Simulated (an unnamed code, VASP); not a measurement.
# GaN: VASP beside the unnamed code

One calculation is typed for both programs; each brings its own data sets. How far apart do they land? The cell is generated by rule, not measured, and may not be a known phase. The structure shown is the end of the unnamed-code relaxation below.

Calculated with the unnamed code; plane waves, with VASP 6.6.1 beside it; PBE.

### Step 1. The starting structure

Symmetry: F-43m, No. 216, cubic system. Conventional cell: a = 4.549 Å, b = 4.549 Å, c = 4.549 Å, α = 90.00°, β = 90.00°, γ = 90.00°. Ga has 4 N at 1.97 Å nearest. Nearest to N lie 4 Ga at 1.97 Å. Farther neighbours and most contacts between anions are not listed.

As a file:

```
Ga N
1.0
     3.21700    0.00000    0.00000
    -1.60850    2.78600    0.00000
     0.00000    0.00000    7.87819
Ga N
3 3
Direct
  0.00000 0.00000 0.99998
  0.33333 0.66667 0.33331
  0.66667 0.33333 0.66664
  0.00000 0.00000 0.25002
  0.33333 0.66667 0.58336
  0.66667 0.33333 0.91669
```

### Step 2. The unnamed code: relaxation, PBE

The unnamed code runs on its default PAW (the set named soft_2) files.

This run makes the geometry at which the two programs are then compared.

File input.yaml:

```yaml
crystal:
  lattice:
    - [3.217, 0.0, 0.0]
    - [-1.6085, 2.786003724, 0.0]
    - [0.0, 0.0, 7.8814070448]
  atoms:
    - { symbol: Ga, position: [0.0, 0.0, 0.0] }
    - { symbol: "N", position: [0.0, 0.0, 0.25] }
    - { symbol: Ga, position: [0.3333333333, 0.6666666667, 0.3333333333] }
    - { symbol: "N", position: [0.3333333333, 0.6666666667, 0.5833333333] }
    - { symbol: Ga, position: [0.6666666667, 0.3333333333, 0.6666666667] }
    - { symbol: "N", position: [0.6666666667, 0.3333333333, 0.9166666667] }
kpoints:
  mp_grid: { grid: [8, 8, 4] }
scf:
  occupations: { method: fixed }
  max_iter: 120
hamiltonian:
  xc: pbe
output: {}
relax:
  f_tol: 0.01
  max_steps: 40
  cell: { fix: [a, b, angles] }
```

The run is started by

```sh
$ dft run input.yaml --threads 4 --pin off --max-ram 10240MiB --backend cpu --events-out ev --progress --plain --runs-dir out
```

Numbers of over 12 decimals in the logs are rounded to 6 here.

What it wrote:

```text
Engine: dft, x86_64-unknown-linux-gnu
Pseudopotentials: kind: paw
Pseudopotential: Ga, paw, valence charge 13, recommended cutoff 420 eV (normal), Ga.paw
Pseudopotential: N, paw, valence charge 5, recommended cutoff 420 eV (normal), N.paw
Functional definition: PBE
  parameter kappa = 0.804
  parameter beta = 0.066725
  exchange = pbe_x(kappa = kappa, mu = beta*pi^2/3)
  correlation = pbe_c(beta = beta)
Crystal: 6 atoms, lattice volume = 70.638 Å³
Basis set: ecut = 420 eV, 1395 PW (Γ), exchange–correlation on 48×48×108 points (8 copies of the dense FFT grid, shifted against one another)
Bands: 33, of which v1, the nominal top of the filled ones, is band 27 counted from 1 (26 counted from 0)
Symmetry: 18 space group operations
Space group: R3m (ITA 160), of the structure as read, at distance tolerance 4.1e-5 Å
k-points: 35 of 256 (time reversal used)
Non-local potential: Ga, projectors of the file, l = 0: 2, l = 1: 2, l = 2: 3, l = 3: 1
Non-local potential: N, projectors of the file, l = 0: 2, l = 1: 2, l = 2: 1
PAW form: soft (Blöchl's): semilocal exchange-correlation on the pseudo side does not see the compensation charge
PAW one-centre angular grid: Ga, 590 points (default); XC on 64 Gauss nodes
PAW one-centre angular grid: N, 110 points (default); XC on 64 Gauss nodes
Initial density: superposition of atomic densities (neutral atoms: chi_scale 0, normalization atom), corrected by the library's trained network
Initial wavefunctions: pseudopotential atomic-orbital guess
Functional: x = pbe(κ = 0.804, μ = 0.219515), c = pbe(β = 0.066725)
SCF iter   1: F=—  HF=-12503.722164 eV  |F-HF|=—  |Δ(HF+E_count)|=         —  Δρ=6.66e-4  dr2=1.47e-4  ethr=1.77e-3  ⟨swp⟩=4.8  Hψ=3728  notcnv=0  defer=116
preconditioner: auto → Resta (q_TF=auto, 2.609 Å⁻¹)  ε∞=5.0  [insulator: Δε(μ)=1.531 eV  Ē_g=16.318 eV  n_scr=24 (ndim 8)  ℏωp=32.5 eV  f_vac=0.001  ε∞_Penn≈5.0]
SCF iter   2: F=—  HF=-12503.722842 eV  |F-HF|=—  |Δ(HF+E_count)|=   6.79e-4  Δρ=3.83e-4  dr2=4.19e-5  ethr=2.73e-7  ⟨swp⟩=2.9  Hψ=2644  notcnv=0  defer=135
SCF iter   3: F=—  HF=-12503.722986 eV  |F-HF|=—  |Δ(HF+E_count)|=   1.44e-4  Δρ=1.87e-4  dr2=1.16e-5  ethr=7.75e-8  ⟨swp⟩=2.0  Hψ=1832  notcnv=0  defer=20
automatic band count: iteration 3 solves 32 bands in place of 33: the levels show a gap, and the empty bands left out lie too high to hold charge; the band table lists the bands solved (type scf.n_extra_bands for more)
SCF iter   4: F=—  HF=-12503.723035 eV  |F-HF|=—  |Δ(HF+E_count)|=   4.88e-5  Δρ=4.48e-5  dr2=1.33e-6  ethr=2.14e-8  ⟨swp⟩=2.0  Hψ=2043  notcnv=0  defer=103
SCF iter   5: F=—  HF=-12503.723037 eV  |F-HF|=—  |Δ(HF+E_count)|=   1.62e-6  Δρ=1.64e-5  dr2=1.16e-7  ethr=2.46e-9  ⟨swp⟩=2.0  Hψ=1986  notcnv=0  defer=105
SCF iter   6: F=-12503.723037 eV  HF=-12503.723037 eV  |F-HF|=4.69e-9  |Δ(HF+E_count)|=   1.65e-7  Δρ=4.68e-6  dr2=1.50e-8  ethr=1.85e-10  ⟨swp⟩=4.0  Hψ=3757  notcnv=0
SCF 1 converged in 6 iterations: F = -12503.723037 eV  dr2 = 1.50e-8
  greatest PAW one-centre occupation: 0.995 electrons in one spin orbital (limit 2), on the Ga atom at site 4 (counted from 0), in its partial waves of l = 2
relax step   1: F+E_penalty+E_count = -12503.72303710 eV  Δ(F+E_penalty+E_count) = +0.000e0 eV  max|allowed force component| = 1.246e-3 eV/Å  Δτ_max = 0.0000 Å  P = -0.148 GPa  Ω = 70.638 Å³  fix = [a, b, alpha, beta, gamma]  reactions: a -0.125, b -0.125 GPa  (6 SCF iters, dr2 threshold 1.00e-7 eV, accepted)
[...]
relax step   2: F+E_penalty+E_count = -12503.72314721 eV  Δ(F+E_penalty+E_count) = -1.101e-4 eV  max|allowed force component| = 2.046e-3 eV/Å  Δτ_max = 0.0002 Å  P = -0.076 GPa  Ω = 70.609 Å³  energy of the carried Pulay correction = +9.036e-5 eV  fix = [a, b, alpha, beta, gamma]  reactions: a -0.091, b -0.091 GPa  (4 SCF iters, dr2 threshold 9.37e-8 eV, accepted)
[...]
relax step   3: F+E_penalty+E_count = -12503.72308727 eV  Δ(F+E_penalty+E_count) = +5.995e-5 eV  max|allowed force component| = 2.029e-3 eV/Å  Δτ_max = 0.0000 Å  P = -0.078 GPa  Ω = 70.609 Å³  fix = [a, b, alpha, beta, gamma]  reactions: a -0.092, b -0.092 GPa  stress off target by 4.87e-2 GPa on what of the cell is left free  SCF on the basis re-selected at this cell (its energy is not comparable with the rows above)  (4 SCF iters)
basis re-selected at this cell: Δ(F+E_penalty+E_count) = +5.995e-5 eV, ΔP = -0.002 GPa vs the last step (what re-selecting the basis moved, of the pressure what is left beyond the Pulay correction that the steps carried, after the strain that the cell walked since its last selection, with what the two solves' SCF thresholds leave and, on support functions, any second-order correction that the steps lacked; it is no m [...]
SCF converged after 4 iterations
Free energy (F): -12503.723087 eV
Harris-Foulkes:  -12503.723087 eV  (|F-HF|=1.64e-11)
Internal energy: -12503.723087 eV  (E = F + TS)
E sigma→0 (E₀):  -12503.723087 eV
Fermi energy:    9.233075 eV
--- Per-component energies (eV) ---
  E_band       = -37.113130
  E_kinetic    = 737.952329
  E_local      = -5915.418322  (includes V_loc(G=0)·N_el)
  E_nonlocal   = 1422.688785
  E_hartree    = 2715.370455
  E_xc         = -385.197040
  E_vxc        = -400.807329  (∫ρ·V_xc dr)
  E_paw        = -6360.963702  (= ΣΔE_a)
  E_vpaw       = -1312.269544  (= ΣTr[D̂ρ^β])
  E_aug_tail   = 0.000095  (compensation charges beyond the density's cutoff)
  E_ewald      = -4718.155686
  E_smearing   = -0.000000  (= −TS)
  E_closure    = 0.000000  (closes the sum)
  Σ components = -12503.723087   (vs F -12503.723087, Δ=0.00e0)
--- Forces (eV/Å), atoms counted from 1 ---
  atom   1  Ga    -0.00000000    -0.00000000     0.00202834
  atom   2  N     -0.00000000     0.00000000    -0.00202869
  atom   3  Ga    -0.00000000    -0.00000000     0.00202834
  atom   4  N     -0.00000000     0.00000000    -0.00202869
  atom   5  Ga     0.00000000    -0.00000000     0.00202834
  atom   6  N     -0.00000000     0.00000000    -0.00202869
  max |Σ_I F_I| component: 1.04e-6 eV/Å
--- Stress (GPa, compression-positive) ---
       -0.092186      -0.000000       0.000000
       -0.000000      -0.092186       0.000000
        0.000000       0.000000      -0.048671
  P = ⅓ Tr σ = -0.0777 GPa (-0.777 kbar)
--- Relaxed structure (2 steps of the walk, 2 accepted, 1 SCFs on fresh bases) ---
  F+E_penalty+E_count = -12503.72308727 eV   max|allowed force component| = 2.029e-3 eV/Å   (the final SCF, on the basis selected at the relaxed cell)
  cell:  # Å, volume = 70.6088 Å³
    - [3.217000, 0, 0]
    - [-1.608500, 2.786004, 0]
    - [0, 0, 7.878188]
  atoms:
    - { symbol: Ga, position: [0, 0, -2.3200611480276222e-5] }
    - { symbol: N, position: [0, 0, 0.250023] }
    - { symbol: Ga, position: [0.333333, 0.666667, 0.333310] }
    - { symbol: N, position: [0.333333, 0.666667, 0.583357] }
    - { symbol: Ga, position: [0.666667, 0.333333, 0.666643] }
    - { symbol: N, position: [0.666667, 0.333333, 0.916690] }
```

Wall time 2.8 s (4 threads of Intel Xeon Platinum 8488C (Sapphire Rapids), shared host); peak memory 0.45 GiB.

The column dr2 measures how far the density is from self-consistency, as an energy; F and HF (Harris–Foulkes) agree once it is small.

### Step 3. VASP: single point, PBE

The same cell, functional and mesh now go to VASP, with its own data sets.

Lines of VASP's logs that name or quote its potential files are left out.

File INCAR:

```
SYSTEM = GaN
PREC = Accurate
ENCUT = 600
EDIFF = 1E-06
NELM = 120
ISMEAR = 0
SIGMA = 0.01
LREAL = .FALSE.
ALGO = Normal
GGA = PE
NBANDS = 33
LORBIT = 11
LWAVE = .FALSE.
LCHARG = .FALSE.
ISIF = 2
LASPH = .TRUE.
GGA_COMPAT = .FALSE.
EFERMI = MIDGAP
KPAR = 2
```

File POSCAR:

```
GaN
1.0
    3.2170000000      0.0000000000      0.0000000000
   -1.6085000000      2.7860037240      0.0000000000
    0.0000000000      0.0000000000      7.8781877514
Ga N
3 3
Direct
    0.0000000000      0.0000000000      0.9999767994
    0.3333333333      0.6666666667      0.3333101327
    0.6666666667      0.3333333333      0.6666434661
    0.0000000000      0.0000000000      0.2500232006
    0.3333333333      0.6666666667      0.5833565339
    0.6666666667      0.3333333333      0.9166898673
```

File KPOINTS:

```
Automatic mesh
0
Gamma
8 8 4
0 0 0
```

The projector-augmented-wave data sets are Ga_d and N (PBE family, release 64).

The run is started by

```sh
$ mpirun -np 2 vasp_std
```

What it wrote:

```text
[banner, memory and clock lines left out]
running    2 mpi-ranks, on    1 nodes
 distrk:  each k-point on    1 cores,    2 groups
 distr:  one band on    1 cores,    1 groups

 POSCAR found type information on POSCAR GaN
 POSCAR found :  2 types and       6 ions
 LDA part: xc-table for (Slater+PW92), standard interpolation
 POSCAR, INCAR and KPOINTS ok, starting setup
 FFT: planning ... GRIDC
 FFT: planning ... GRID_SOFT
 FFT: planning ... GRID
 WAVECAR not read
 entering main loop
       N       E                     dE             d eps       ncg     rms          rms(c)
DAV:   1     0.502138472712E+03    0.50214E+03   -0.29153E+04  2590   0.327E+03
DAV:   2     0.397818198889E+02   -0.46236E+03   -0.44772E+03  2478   0.625E+02
DAV:   3    -0.371670428355E+02   -0.76949E+02   -0.75095E+02  2583   0.194E+02
DAV:   4    -0.422417511134E+02   -0.50747E+01   -0.50478E+01  3178   0.505E+01
DAV:   5    -0.423328043366E+02   -0.91053E-01   -0.90915E-01  2774   0.703E+00    0.132E+01
DAV:   6    -0.362831791216E+02    0.60496E+01   -0.22371E+01  4305   0.570E+01    0.363E+00
DAV:   7    -0.364960605973E+02   -0.21288E+00   -0.27990E+00  2551   0.120E+01    0.329E+00
DAV:   8    -0.364768380115E+02    0.19223E-01   -0.28706E-01  3718   0.648E+00    0.850E-01
DAV:   9    -0.364635891253E+02    0.13249E-01   -0.84858E-02  3696   0.402E+00    0.395E-01
DAV:  10    -0.364645656229E+02   -0.97650E-03   -0.67090E-03  2675   0.729E-01    0.176E-01
DAV:  11    -0.364645300345E+02    0.35588E-04   -0.24484E-03  3288   0.687E-01    0.839E-02
DAV:  12    -0.364645400617E+02   -0.10027E-04   -0.23105E-04  2624   0.112E-01    0.421E-02
DAV:  13    -0.364645368940E+02    0.31677E-05   -0.88014E-05  3764   0.895E-02    0.229E-02
DAV:  14    -0.364645361721E+02    0.72190E-06   -0.14734E-05  2806   0.306E-02    0.989E-03
DAV:  15    -0.364645361360E+02    0.36126E-07   -0.21927E-06  2112   0.994E-03
   1 F= -.36464536E+02 E0= -.36464536E+02  d E =0.000000E+00
```

From OUTCAR (step 3):

```text
ion  position               nearest neighbor table
   1  0.000  0.000  1.000-   6 1.97   6 1.97   6 1.97   4 1.97
   2  0.333  0.667  0.333-   4 1.97   4 1.97   4 1.97   5 1.97
   3  0.667  0.333  0.667-   5 1.97   5 1.97   5 1.97   6 1.97
   4  0.000  0.000  0.250-   2 1.97   2 1.97   2 1.97   1 1.97
   5  0.333  0.667  0.583-   3 1.97   3 1.97   3 1.97   2 1.97
   6  0.667  0.333  0.917-   1 1.97   1 1.97   1 1.97   3 1.97

  LATTYP: Found a hexagonal cell.
 ALAT       =     3.2170000000
 C/A-ratio  =     2.4489237648

 Subroutine GETGRP returns: Found  6 space group operations
 (whereof  6 operations were pure point group operations)

The static configuration has the point symmetry C_3v.

 Found     35 irreducible k-points:

   k-points           NKPTS =     35   k-points in BZ     NKDIM =     35   number of bands    NBANDS=     33

   dimension x,y,z NGX =    28 NGY =   28 NGZ =   64
   dimension x,y,z NGXF=    56 NGYF=   56 NGZF=  128

   ENCUT  =  600.0 eV  44.10 Ry    6.64 a.u.   6.43  6.43 15.73*2*pi/ulx,y,z

   NELECT =      54.0000    total number of electrons

 k-points in reciprocal lattice and weights: Automatic mesh
   0.00000000  0.00000000  0.00000000       0.004
   0.12500000  0.00000000  0.00000000       0.023
   0.25000000  0.00000000  0.00000000       0.023
   0.37500000 -0.00000000  0.00000000       0.023
   0.50000000  0.00000000  0.00000000       0.012
   0.12500000  0.12500000  0.00000000       0.023
   0.25000000  0.12500000  0.00000000       0.047
   0.37500000  0.12500000  0.00000000       0.047
   0.25000000  0.25000000  0.00000000       0.023
[...]
0.25000000  0.25000000  0.50000000       0.023
   0.37500000  0.25000000  0.50000000       0.023

 average (electrostatic) potential at core
       1 -63.8278       2 -63.8278       3 -63.8278       4 -62.3686       5 -62.3686
       6 -62.3686

 E-fermi :   5.7548

 k-point     1 :       0.0000    0.0000    0.0000
  band No.  band energies     occupation
    ...
     23       4.2563      2.00000
     24       4.2563      2.00000
     25       4.9814      2.00000
     26       4.9814      2.00000
     27       4.9834      2.00000
     28       6.5262      0.00000
     29       9.2618      0.00000
     30       9.2618      0.00000
     31      13.4714      0.00000
     32      13.4714      0.00000
    ...

 k-point     2 :       0.1250    0.0000    0.0000
  band No.  band energies     occupation
    ...
     23       3.6686      2.00000
     24       3.7876      2.00000
     25       4.2889      2.00000
     26       4.7558      2.00000
     27       4.8392      2.00000
     28       7.6453      0.00000
     29       9.9208      0.00000
     30      10.0563      0.00000
     31      12.9389      0.00000
     32      13.1509      0.00000
    ...

 k-point     3 :       0.2500    0.0000    0.0000
  band No.  band energies     occupation
    ...
     23       2.5589      2.00000
     24       3.1214      2.00000
     25       3.9899      2.00000
     26       4.2536      2.00000
     27       4.3964      2.00000
     28       8.9790      0.00000
     29       9.9199      0.00000
     30      11.2187      0.00000
     31      12.2284      0.00000
     32      12.4145      0.00000
    ...

  Total       -0.0720984     -0.0720984     -0.0516849     -0.0000000      0.0000000      0.0000000
  in kB       -1.6359760     -1.6359760     -1.1727773     -0.0000000      0.0000000      0.0000000
  external PRESSURE =      -1.4815764 kB  Pullay stress =       0.0000000 kB

  energy-cutoff  :      600.00
  volume of cell :       70.61
      direct lattice vectors                 reciprocal lattice vectors
     3.217000000  0.000000000  0.000000000     0.310848617  0.179468533  0.000000000
    -1.608500000  2.786003724  0.000000000     0.000000000  0.358937065  0.000000000
     0.000000000  0.000000000  7.878187751     0.000000000  0.000000000  0.126932745

 POSITION                                       TOTAL-FORCE (eV/Angst)
 -----------------------------------------------------------------------------------
      0.00000      0.00000      7.87800        -0.000000     -0.000000      0.002072
     -0.00000      1.85734      2.62588        -0.000000     -0.000000      0.002072
      1.60850      0.92867      5.25194        -0.000000     -0.000000      0.002072
      0.00000      0.00000      1.96973         0.000000      0.000000     -0.002072
     -0.00000      1.85734      4.59579         0.000000      0.000000     -0.002072
      1.60850      0.92867      7.22185         0.000000      0.000000     -0.002072
 -----------------------------------------------------------------------------------
    total drift:                                0.000001      0.000000      0.000028

  FREE ENERGIE OF THE ION-ELECTRON SYSTEM (eV)
  ---------------------------------------------------
  free  energy   TOTEN  =       -36.4645361360 eV

  energy  without entropy=      -36.4645361360  energy(sigma->0) =      -36.46453614

 total charge
# of ion       s       p       d       tot
------------------------------------------
    1        0.785   0.865  10.161  11.811
    2        0.785   0.865  10.161  11.811
    3        0.785   0.865  10.161  11.811
    4        1.223   2.488   0.000   3.711
    5        1.223   2.488   0.000   3.711
    6        1.223   2.488   0.000   3.711
--------------------------------------------------
tot          6.025  10.058  30.483  46.566

[... 3 further parts left out ...]
```

The gap is read on the k-mesh alone, so it is an upper bound where the band edges lie off the mesh.

### Step 4. Comparison

Known differences besides the potentials themselves: fixed occupations in the unnamed code, narrow Gaussian smearing in VASP; the cutoff is 420 eV in the unnamed code and 600 eV in VASP; the unnamed code's pressure holds a Pulay correction, VASP's none. Total energies have different zeros and are not compared.

The two programs side by side:

```tsv
quantity	unnamed code	VASP	difference
pressure (GPa)	-0.08	-0.15	+0.07
gap on the k mesh (eV)	1.536	1.543	-0.006
```

A gap on the mesh is an upper bound, since the band edges may lie between its points.

### Step 5. What came out

```
difference in gap on the k mesh (single point, PBE) : -0.0063 eV
```

**Reading.** The difference in gap on the k mesh is -0.0063 eV (single point, PBE), within the 0.08 eV picked in this series as the mark of a large difference. Such differences can come from data sets, numerical settings and the points named under the comparisons, not from the functional's error against experiment.

[Lines on the potential files, build, host, timing and source positions are cut from VASP's logs without a mark.]

[Logs are printed without paths, hosts, clocks, repeated set-up lines and the standing remarks that a program may print on its own settings, such as how far it seeks lower states.]

[Hosts, paths, dates, database ids (printed as entryN), source tags and the programs' standing remarks are cut or masked in the printed files.]

[VASP runs that did not converge can be left out without a line of their own.]
